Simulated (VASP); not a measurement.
VASP ran on this input.

File POSCAR:
```
KNbO3
1
    3.9311580000     0.0000000000     0.0000000000
    0.0000000000     3.9311580000     0.0000000000
    0.0000000000     0.0000000000     3.9311580000
K Nb O
1 1 3
Direct
  0.0000000000   0.0000000000   0.0000000000
  0.5000000000   0.5000000000   0.5000000000
  0.5000000000   0.0000000000   0.5000000000
  0.0000000000   0.5000000000   0.5000000000
  0.5000000000   0.5000000000   0.0000000000
```

KPOINTS:
```
Automatic
0
Gamma
  7 7 7
```

**INCAR**
```
SIGMA=0.05   # width (eV)
LWAVE=.FALSE.
LDAU=.TRUE.
LDAUTYPE=2   # Dudarev
EDIFF=1E-6   # SCF stop (eV)
LDAUL=-1 2 -1
LDAUU=0 1.0 0
LMAXMIX=4   # l cut-off of mixed one-centre charges
LREAL=.FALSE.   # projection in real space or not
NELM=100
PREC=Accurate
ALGO=Normal
ISMEAR=-1
SYSTEM=KNbO3
GGA=PE   # PBE
LDAUJ=0 0 0
LASPH=.TRUE.
LCHARG=.FALSE.
ISIF=2
ENCUT=400   # plane-wave cut-off (eV)
```

POTCAR, in this order: K_sv Nb_sv O (PBE.64 set). Program: vasp_std.

Problem. Write an equivalent input for Quantum ESPRESSO's pw.x.

Solution. One equivalent input (not run):
```
&CONTROL
  calculation = 'scf'
  pseudo_dir = './pseudo'
  outdir = './out'
  tprnfor = .true.
  tstress = .true.
/
&SYSTEM
  ibrav = 0
  nat = 5
  ntyp = 3
  ecutwfc = 84
  occupations = 'smearing'
  smearing = 'fermi-dirac'
  degauss = 0.003675
  input_dft = 'pbe'
/
&ELECTRONS
  conv_thr = 7.3e-08
  electron_maxstep = 100
/
ATOMIC_SPECIES
  K 39.098 K.upf
  Nb 92.906 Nb.upf
  O 15.999 O.upf
CELL_PARAMETERS angstrom
     3.9311580    0.0000000    0.0000000
     0.0000000    3.9311580    0.0000000
     0.0000000    0.0000000    3.9311580
ATOMIC_POSITIONS crystal
  K    0.0000000  0.0000000  0.0000000
  Nb   0.5000000  0.5000000  0.5000000
  O    0.5000000  0.0000000  0.5000000
  O    0.0000000  0.5000000  0.5000000
  O    0.5000000  0.5000000  0.0000000
K_POINTS automatic
  7 7 7 0 0 0
HUBBARD {ortho-atomic}
U Nb-4d 1
```
What does not carry over: the potentials are each code's own (VASP's PAW set, PseudoDojo norm-conserving files in pw.x), so ENCUT and ecutwfc are chosen apart and not converted; conv_thr bounds pw.x's estimated SCF error, while EDIFF bounds the energy change between steps; the +U projectors differ (PAW spheres against orthogonalised atomic orbitals), so the same U acts differently.

The structure is a typed KNbO3 crystal (Pm-3m). The cell was not relaxed at this level. The run is one of a series of settings (LDAU = .TRUE., LDAUJ = 0 0 0, LDAUL = -1 2 -1, LDAUTYPE = 2, LDAUU = 0 1.0 0 against the base run), some of them coarse on purpose.
